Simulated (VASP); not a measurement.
Computed with LDA (Ceperley-Alder, Perdew-Zunger), VASP's LDA PAW potentials (set 64) (plane waves; VASP).

VASP input:

### INCAR
```
SYSTEM = NiSe
PREC = Accurate; ENCUT = 300; LREAL = .False.
LASPH = .True.
EDIFF = 1E-6; NELM = 100; ALGO = Normal
LMAXMIX = 4
ISMEAR = -1; SIGMA = 0.136
ISIF = 2
LWAVE = .False.; LCHARG = .False.
```

### POSCAR
```
NiSe
5.7422450
  0.8660253960   0.4999999129   0.1924896970
 -0.8660253960   0.4999999129   0.1924896970
  0.0000000000  -1.0000000000   0.1924896970
Ni Se
3 3
Cartesian
 -0.2242512141  -0.1359776462   0.5110799719
  0.2225286896  -0.1149151497   0.5184586795
  0.0138494781   0.2626198249   0.5302049782
  0.2901219718   0.1689539231   0.2223666003
 -0.2939905072   0.1589664224   0.2267026232
 -0.0082575522  -0.3396495516   0.2363927471
```

KPOINTS:
```
Regular mesh
0
Gamma
5 5 5
```

POTCAR, in this order: Ni Se (LDA.64 set). Program: vasp_std.

At this cut-off the stress carries a Pulay error, which pulls relaxed volumes low.

### Question
What does the run give for the energy per atom (σ→0), pressure, band gap (on the k-mesh)?

### Answer

```yaml
energy per atom (σ→0): -5.690 eV/atom
band gap (on the k-mesh): none (metal, semimetal or under 0.01 eV)
pressure: -6.07 GPa
```

OSZICAR:
```
...
DAV:  10    -0.342513121255E+02    0.12023E+00   -0.26294E-01  5116   0.144E+01    0.866E-01
DAV:  11    -0.342523623410E+02   -0.10502E-02   -0.49459E-02  5328   0.422E+00    0.945E-01
DAV:  12    -0.342462120998E+02    0.61502E-02   -0.18695E-02  5288   0.358E+00    0.349E-01
DAV:  13    -0.342453033343E+02    0.90877E-03   -0.48688E-03  5324   0.837E-01    0.943E-02
DAV:  14    -0.342452814526E+02    0.21882E-04   -0.46116E-04  5364   0.349E-01    0.257E-02
DAV:  15    -0.342452853643E+02   -0.39117E-05   -0.51373E-05  3944   0.890E-02    0.144E-02
DAV:  16    -0.342452845354E+02    0.82889E-06   -0.50809E-06  3432   0.435E-02
   1 F= -.34245285E+02 E0= -.34141655E+02  d E =-.207258E+00
```

The structure comes from a computed database's NiSe entry (R3m); how it stands against other phases isn't given here. The cell was not relaxed at this level, atoms are displaced from their ideal sites. The k-mesh is coarse (spacing up to 0.41 per Å, 2π included), so the numbers may not be converged in it. The run is not spin-polarised, so no magnetic state was tried.
